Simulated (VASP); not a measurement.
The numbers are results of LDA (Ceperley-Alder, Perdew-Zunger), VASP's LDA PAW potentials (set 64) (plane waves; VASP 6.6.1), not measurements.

A VASP calculation is set up with these files.

**KPOINTS**
```
Automatic mesh
0
Gamma
7 7 7
0 0 0
```

**POSCAR**
```
V3Si
1
    4.6011871185     0.0000000000     0.0000000000
   -0.0000000000     4.6011871185     0.0000000000
    0.0000000000    -0.0000000000     4.6011871185
V Si
6 2
Direct
  0.2500000000   0.0000000000   0.5000000000
  0.5000000000   0.2500000000   0.0000000000
  0.5000000000   0.7500000000   0.0000000000
  0.7500000000   0.0000000000   0.5000000000
  0.0000000000   0.5000000000   0.7500000000
  0.0000000000   0.5000000000   0.2500000000
  0.5000000000   0.5000000000   0.5000000000
  0.0000000000   0.0000000000   0.0000000000
```

**INCAR**
```
NSW=40   ! most ionic steps
ENCUT=500   ! plane-wave cut-off (eV)
NELM=100   ! most electronic steps
LREAL=.False.   ! projection in real space or not
PREC=Accurate
EDIFF=1E-6   ! SCF stop (eV)
ISMEAR=1
EDIFFG=-0.02
SYSTEM=V3Si
ALGO=Normal   ! blocked Davidson
LMAXMIX=4
LWAVE=.False.
LCHARG=.False.
SIGMA=0.1   ! width (eV)
ISIF=3   ! ions, shape and volume
LASPH=.True.
IBRION=2
```

POTCAR, in this order: V_sv Si (LDA.64 set). Program: vasp_std.

The run wrote:

OSZICAR:
```
       N       E                     dE             d eps       ncg     rms          rms(c)
DAV:   1     0.134297237953E+04    0.13430E+04   -0.48914E+04  2064   0.187E+03
DAV:   2     0.391955230286E+01   -0.13391E+04   -0.13199E+04  2040   0.644E+02
DAV:   3    -0.825958518268E+02   -0.86515E+02   -0.84382E+02  2661   0.175E+02
DAV:   4    -0.850795970134E+02   -0.24837E+01   -0.24599E+01  2576   0.285E+01
DAV:   5    -0.851237118301E+02   -0.44115E-01   -0.44035E-01  2544   0.383E+00    0.558E+01
DAV:   6    -0.761690418795E+02    0.89547E+01   -0.70386E+01  2336   0.507E+01    0.751E+00
DAV:   7    -0.758016222863E+02    0.36742E+00   -0.32256E+00  2383   0.116E+01    0.732E+00
DAV:   8    -0.757017270279E+02    0.99895E-01   -0.37102E-01  2381   0.227E+00    0.627E-01
DAV:   9    -0.756982297068E+02    0.34973E-02   -0.18792E-02  2610   0.604E-01    0.480E-01
DAV:  10    -0.756973356049E+02    0.89410E-03   -0.28011E-03  2496   0.361E-01    0.149E-01
DAV:  11    -0.756973453212E+02   -0.97162E-05   -0.15687E-04  2688   0.705E-02    0.439E-02
DAV:  12    -0.756973437553E+02    0.15658E-05   -0.55396E-06  2176   0.174E-02    0.191E-02
DAV:  13    -0.756973440520E+02   -0.29667E-06   -0.43251E-07  1456   0.358E-03
   1 F= -.75697344E+02 E0= -.75695247E+02  d E =-.756973E+02
       N       E                     dE             d eps       ncg     rms          rms(c)
DAV:   1    -0.759740642383E+02   -0.27672E+00   -0.63289E+00  2112   0.218E+01    0.602E+00
DAV:   2    -0.757133979622E+02    0.26067E+00   -0.22500E+00  2134   0.961E+00    0.144E+00
DAV:   3    -0.756987304307E+02    0.14668E-01   -0.72437E-02  2178   0.155E+00    0.570E-01
DAV:   4    -0.756955706936E+02    0.31597E-02   -0.28842E-02  2263   0.529E-01    0.168E-01
DAV:   5    -0.756949621577E+02    0.60854E-03   -0.30988E-03  2470   0.264E-01    0.124E-01
DAV:   6    -0.756949301296E+02    0.32028E-04   -0.20562E-04  2526   0.897E-02    0.301E-02
DAV:   7    -0.756949078368E+02    0.22293E-04   -0.16474E-04  2296   0.382E-02    0.759E-03
DAV:   8    -0.756949080529E+02   -0.21609E-06   -0.47099E-06  1903   0.103E-02
   2 F= -.75694908E+02 E0= -.75692619E+02  d E =0.243600E-02
       N       E                     dE             d eps       ncg     rms          rms(c)
DAV:   1    -0.757962499087E+02   -0.10134E+00   -0.22025E+00  2072   0.128E+01    0.362E+00
DAV:   2    -0.757050159428E+02    0.91234E-01   -0.72973E-01  2123   0.557E+00    0.829E-01
DAV:   3    -0.757008424148E+02    0.41735E-02   -0.20094E-02  2166   0.833E-01    0.359E-01
DAV:   4    -0.756997205922E+02    0.11218E-02   -0.89107E-03  2245   0.302E-01    0.869E-02
DAV:   5    -0.756995464430E+02    0.17415E-03   -0.90517E-04  2571   0.134E-01    0.781E-02
DAV:   6    -0.756995373604E+02    0.90826E-05   -0.63440E-05  2304   0.519E-02    0.178E-02
DAV:   7    -0.756995293993E+02    0.79611E-05   -0.59294E-05  1908   0.230E-02    0.420E-03
DAV:   8    -0.756995294572E+02   -0.57848E-07   -0.17871E-06  1694   0.728E-03
   3 F= -.75699529E+02 E0= -.75697360E+02  d E =-.218541E-02
```

**OUTCAR**
```
------------------------ aborting loop because EDIFF is reached ----------------------------------------
  FORCE on cell =-STRESS in cart. coord.  units (eV):
  Direction    XX          YY          ZZ          XY          YZ          ZX
  --------------------------------------------------------------------------------------
  Total       -0.0111251     -0.0111251     -0.0111251     -0.0000000      0.0000000     -0.0000000
  in kB       -0.1819473     -0.1819473     -0.1819473     -0.0000000      0.0000000     -0.0000000
  external PRESSURE =      -0.1819473 kB  Pullay stress =       0.0000000 kB
  volume of cell :       97.96
      direct lattice vectors                 reciprocal lattice vectors
     4.609883973 -0.000000000  0.000000000     0.216925199  0.000000000 -0.000000000
    -0.000000000  4.609883973 -0.000000000     0.000000000  0.216925199 -0.000000000
     0.000000000  0.000000000  4.609883973    -0.000000000  0.000000000  0.216925199
  FREE ENERGIE OF THE ION-ELECTRON SYSTEM (eV)
  ---------------------------------------------------
  free  energy   TOTEN  =       -75.6995294572 eV

  energy  without entropy=      -75.6930200502  energy(sigma->0) =      -75.69735965

 reached required accuracy - stopping structural energy minimisation
```
(Selected blocks of OUTCAR.)

### CONTCAR
```
V3Si
   1.00000000000000
     4.6098839725025220   -0.0000000000000000    0.0000000000000000
    -0.0000000000000000    4.6098839725025220   -0.0000000000000000
     0.0000000000000000    0.0000000000000000    4.6098839725025220
  V               Si
     6     2
Direct
     0.2500000000000000    0.0000000000000000    0.5000000000000000
     0.5000000000000000    0.2500000000000000    0.0000000000000000
     0.5000000000000000    0.7500000000000000    0.0000000000000000
     0.7500000000000000    0.0000000000000000    0.5000000000000000
     0.0000000000000000    0.5000000000000000    0.7500000000000000
     0.0000000000000000    0.5000000000000000    0.2500000000000000
     0.5000000000000000    0.5000000000000000    0.5000000000000000
     0.0000000000000000    0.0000000000000000    0.0000000000000000
```

The compound is V3Si in the A15 structure. This run relaxes it. Symmetry was kept, so distortions that lower it aren't found. The run is not spin-polarised, so no magnetic state was tried.
